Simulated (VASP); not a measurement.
The system is MgO2.

```
CELL_PARAMETERS angstrom
1.60476 0.92651 3.49398
-1.60476 0.92651 3.49398
0.00000 -1.85302 3.49398
ATOMIC_POSITIONS crystal
Mg 0.00000 0.00000 0.00000
O 0.57121 0.57121 0.57121
O 0.42879 0.42879 0.42879
```

The cell comes from a database or a generator and needn't be the stable form of this composition.

| Item | Value |
| --- | --- |
| Program | VASP 6.6.1 |
| Task | single point |
| Functional | PBEsol |
| Potentials or basis | VASP PAW PBE potentials, release 64 (Mg, O) |
| Cutoff | 520 eV |
| k mesh | 10 × 10 × 10 |
| Occupations | fermi-dirac, width 0.05 eV |
| Spin | no spin polarisation |

On this cell: pressure -5.0 GPa; largest force 0.122 eV/Å; band gap on the k mesh 2.21 eV, direct.

The same run follows on a disturbed copy (atoms moved at random, drawn with an rms of 0.05 Å):

```
Mg O
1.0
     1.60476    0.92651    3.49398
    -1.60476    0.92651    3.49398
     0.00000   -1.85302    3.49398
Mg O
1 2
Direct
  0.01111 0.99669 0.99658
  0.58252 0.57440 0.55842
  0.43034 0.42537 0.43641
```

Problem. What does the disturbed cell give?

Solution. The energy moves by +1.7 meV/atom; pressure -4.6 GPa; largest force 0.256 eV/Å; band gap on the k mesh 2.24 eV, direct.

Forces on the atoms (eV/Å):
```
Mg  -0.082 -0.024 -0.017
O    0.030 -0.128  0.216
O    0.052  0.152 -0.199
```

Stress tensor (GPa, compression positive):
```
-5.76 -0.09  0.05
-0.09 -3.88  0.66
 0.05  0.66 -4.28
```

Caveats: the PAW data sets were made with another functional, which shifts forces and pressure a little.

A k mesh can miss the band edges.

Cost: of two timed runs behind this (PBEsol single point; inputs of 3 atoms), the shorter took 47 s of wall time and the longer 3.6 min, on one MPI rank of Intel Xeon Platinum 8488C (Sapphire Rapids). Launch command: `mpirun -np 1 vasp_std > vasp.out`. The hosts were shared with other jobs, which can slow a run.
